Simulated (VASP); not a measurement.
A convergence study with VASP on WSe2 (atoms displaced from the space group 194 structure): a few settings are varied, all else stays as given below, so the limit is that of these other settings. The cell's lengths are 1 % over those of the tabulated start and one atom is moved, so it is off equilibrium.

```xyz
6
Lattice="1.6564 -2.8690 0.0000 1.6564 2.8690 0.0000 0.0000 0.0000 13.0896" Properties=species:S:1:pos:R:3 pbc="T T T"
W      1.6564     0.9563     3.2724
W      1.6564    -0.9563     9.8172
Se     1.6564     0.9563    11.5058
Se     1.6564    -0.9563     4.9610
Se     1.6564    -0.9563     1.5838
Se     1.7170     0.9563     8.1286
```

All values below come from PBE GGA, VASP's PBE PAW potentials (set 64) (plane waves; VASP). The last row used: ADDGRID = .TRUE., 500 eV cut-off, 9×9×2 Γ-centred mesh, Gaussian smearing of 0.050 eV, potentials W_sv Se.

Unless said otherwise, spin-orbit coupling is left out, though it shifts the bands of the heavy elements here. Gaps are read on the run's mesh, which can miss a band edge.

```
setting                                         E (eV/atom)  pressure (GPa)  largest force (eV/Å)  gap on the mesh (eV)  plane waves
----------------------------------------------  -----------  --------------  --------------------  --------------------  -----------
ADDGRID = unset, ENCUT = 200, PREC = Low            -7.1833           -2.29                 0.525                 1.067          822
ADDGRID = unset, ENCUT = 200, PREC = Normal         -7.1829           -2.30                 0.524                 1.067          822
ADDGRID = .TRUE., ENCUT = 200, PREC = Normal        -7.1829           -2.29                 0.524                 1.068          822
ADDGRID = unset, ENCUT = 200, PREC = Accurate       -7.1822           -2.31                 0.524                 1.068          822
ADDGRID = .TRUE., ENCUT = 200, PREC = Accurate      -7.1822           -2.31                 0.524                 1.068          822
ADDGRID = unset, ENCUT = 300, PREC = Low            -7.1921            0.55                 0.533                 1.068         1489
ADDGRID = unset, ENCUT = 300, PREC = Normal         -7.1918            0.55                 0.532                 1.069         1489
ADDGRID = .TRUE., ENCUT = 300, PREC = Normal        -7.1918            0.55                 0.532                 1.068         1489
ADDGRID = unset, ENCUT = 300, PREC = Accurate       -7.1918            0.55                 0.532                 1.069         1489
ADDGRID = .TRUE., ENCUT = 300, PREC = Accurate      -7.1918            0.55                 0.532                 1.069         1489
ADDGRID = unset, ENCUT = 400, PREC = Low            -7.1929            0.76                 0.534                 1.068         2310
ADDGRID = unset, ENCUT = 400, PREC = Normal         -7.1925            0.76                 0.533                 1.068         2310
ADDGRID = .TRUE., ENCUT = 400, PREC = Normal        -7.1925            0.76                 0.533                 1.068         2310
ADDGRID = unset, ENCUT = 400, PREC = Accurate       -7.1925            0.76                 0.533                 1.068         2310
ADDGRID = .TRUE., ENCUT = 400, PREC = Accurate      -7.1925            0.76                 0.533                 1.068         2310
ADDGRID = unset, ENCUT = 500, PREC = Low            -7.1931            0.80                 0.536                 1.069         3186
ADDGRID = unset, ENCUT = 500, PREC = Normal         -7.1925            0.78                 0.533                 1.068         3186
ADDGRID = .TRUE., ENCUT = 500, PREC = Normal        -7.1926            0.78                 0.533                 1.068         3186
ADDGRID = unset, ENCUT = 500, PREC = Accurate       -7.1926            0.78                 0.533                 1.068         3186
ADDGRID = .TRUE., ENCUT = 500, PREC = Accurate      -7.1926            0.78                 0.533                 1.068         3186
```

Left out are rungs that failed or repeat a setting and relaxations that didn't move; long series are thinned to 24 rows.

The compound is WSe2 in the 2H layered structure. The cell was not relaxed at this level, it is distorted from the ideal structure.
